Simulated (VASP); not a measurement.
Input:

```yaml
crystal:
  lattice:
    - [1.70361, -2.95074, 0.00000]
    - [1.70361, 2.95074, 0.00000]
    - [0.00000, 0.00000, 6.14557]
  atoms:
    - { symbol: Ti, position: [0.00000, 0.00000, 0.00000] }
    - { symbol: S, position: [0.33333, 0.66667, 0.23177] }
    - { symbol: S, position: [0.66667, 0.33333, 0.76823] }
```

The numbers are results of PBE GGA, VASP's PBE PAW potentials (set 64) (plane waves; VASP), not measurements. Settings: 480 eV cut-off, 16×16×8 Γ-centred mesh, first-order Methfessel-Paxton smearing of 0.10 eV, potentials Ti_sv S.

Without a dispersion term in the relaxation, distances and binding between the weakly bound layers, chains or molecules are unreliable, and so is what depends on them.

Each row applies one change to this cell, which was relaxed at other settings and keeps the small stress of the first row; at a fixed cut-off the stress holds a Pulay part, so it need not integrate to ΔE exactly. In the first row alone the ions were not relaxed again at these settings, so its stresses, σzz above all, lie off the trend of the other rows. Stress is in GPa, positive when the cell is compressed.

| change | ΔE (meV/atom) | σxx | σyy | σzz | largest shear component, with its sign (GPa) |
|---|---|---|---|---|---|
| none | 0.0 | 0.18 | 0.18 | 0.03 | 0.00 |
| isotropic strain of +0.5 % with the ions relaxed | -0.4 | -0.40 | -0.40 | 0.23 | 0.00 |
| isotropic strain of -0.5 % with the ions relaxed | 1.3 | 1.09 | 1.09 | 0.40 | 0.00 |
| isotropic strain of +1.0 % with the ions relaxed | 0.3 | -1.11 | -1.11 | 0.16 | 0.00 |
| isotropic strain of -1.0 % with the ions relaxed | 3.6 | 1.95 | 1.95 | 0.53 | 0.00 |
| isotropic strain of +1.5 % with the ions relaxed | 1.9 | -1.79 | -1.79 | 0.10 | 0.00 |
| isotropic strain of -1.5 % with the ions relaxed | ? | ? | ? | ? | ? |
| isotropic strain of +2.0 % with the ions relaxed | 4.4 | -2.46 | -2.46 | 0.05 | 0.00 |
| isotropic strain of -2.0 % with the ions relaxed | 11.9 | 3.78 | 3.78 | 0.76 | 0.00 |
| isotropic strain of +2.5 % with the ions relaxed | 7.9 | -3.06 | -3.06 | 0.07 | 0.00 |
| isotropic strain of -2.5 % with the ions relaxed | 17.9 | 4.69 | 4.69 | 0.88 | 0.00 |
| isotropic strain of +3.0 % with the ions relaxed | ? | ? | ? | ? | ? |
| isotropic strain of -3.0 % with the ions relaxed | 24.9 | 5.66 | 5.66 | 1.11 | 0.00 |

Question: Fill in the missing entries.

Answer: 
- isotropic strain of +3.0 % with the ions relaxed, ΔE (meV/atom): 12.3
- isotropic strain of +3.0 % with the ions relaxed, σxx: -3.66
- isotropic strain of +3.0 % with the ions relaxed, σyy: -3.66
- isotropic strain of +3.0 % with the ions relaxed, σzz: 0.04
- isotropic strain of +3.0 % with the ions relaxed, largest shear component, with its sign (GPa): 0.00
- isotropic strain of -1.5 % with the ions relaxed, ΔE (meV/atom): 7.2
- isotropic strain of -1.5 % with the ions relaxed, σxx: 2.86
- isotropic strain of -1.5 % with the ions relaxed, σyy: 2.86
- isotropic strain of -1.5 % with the ions relaxed, σzz: 0.63
- isotropic strain of -1.5 % with the ions relaxed, largest shear component, with its sign (GPa): 0.00

Failed runs are left out, and for metals the shear rows, which the mesh's noise covers.

The compound is TiS2 in the 1T layered structure.
